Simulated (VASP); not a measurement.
Energy against volume of Ag2O (cuprite). All values below come from PBE GGA with D3 dispersion (zero damping), VASP's PBE PAW potentials (set 64) (plane waves; VASP). Settings: 520 eV cut-off, 7×7×7 Γ-centred mesh, first-order Methfessel-Paxton smearing of 0.10 eV, potentials Ag O.

| V (Å³/atom) | E (eV/atom) |
|---|---|
| 17.796 | -3.87262 |
| 18.346 | -3.87667 |
| 18.897 | -3.87346 |
| 19.447 | -3.86414 |

Task: Fit these four points and predict the energy of the run at 17.245 Å³/atom.

Result: A cubic in V^(−2/3), the third-order Birch-Murnaghan form, passes through the four points with V0 = 18.36 Å³/atom and B0 = 70 GPa, and gives -3.8599 eV/atom there. The run gave -3.8599 eV/atom, +0.0 meV/atom from the fit; all five points give B0 = 70 GPa.

The compound is Ag2O in the cuprite structure. It was relaxed first.
